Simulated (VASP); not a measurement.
Here is the system:

```
CELL_PARAMETERS angstrom
      0.00000     2.00204     2.00204
      2.00204     0.00000     2.00204
      2.00204     2.00204     0.00000
ATOMIC_POSITIONS crystal
  Li 0.00000 0.00000 0.00000
  F  0.50000 0.50000 0.50000
```

The numbers are results of PBEsol GGA, VASP's PBE PAW potentials (set 64) (plane waves; VASP 6.6.1), not measurements. Settings: 600 eV cut-off, 10×10×10 Γ-centred mesh, Gaussian smearing of 0.050 eV, potentials Li_sv F.

Each row applies one change to this cell, which was relaxed at other settings and keeps the small stress of the first row; at a fixed cut-off the stress holds a Pulay part, so it need not integrate to ΔE exactly. Stress is in GPa, positive when the cell is compressed; gaps are those on the k-mesh, and 0.00 means metallic.

```
change                             ΔE (meV/atom)    σxx    σyy    σzz  largest shear component, with its sign (GPa)  gap (eV)
---------------------------------  -------------  -----  -----  -----  --------------------------------------------  --------
none                                         0.0  -0.34  -0.34  -0.34                                          0.00      9.08
isotropic strain of -2.0 %                   8.7   4.79   4.79   4.79                                          0.00      9.64
shear strain γ_yz = -1.5 %                   0.4  -0.33  -0.30  -0.30                                          0.93      9.03
uniaxial strain of -0.5 % along x            0.2   0.34  -0.11  -0.11                                          0.00      9.12
isotropic strain of +1.0 %                   0.9  -2.41  -2.41  -2.41                                          0.00      8.81
uniaxial strain of -0.5 % along z            0.2  -0.09  -0.09   0.37                                          0.00      9.12
shear strain γ_xz = +4.0 %                   2.5  -0.21  -0.38  -0.21                                         -2.48      8.96
shear strain γ_xz = +0.5 %                   0.1  -0.31  -0.32  -0.31                                         -0.31      9.06
```

Failed runs are left out, and for metals the shear rows, which the mesh's noise covers.

The compound is LiF in the rock salt structure.
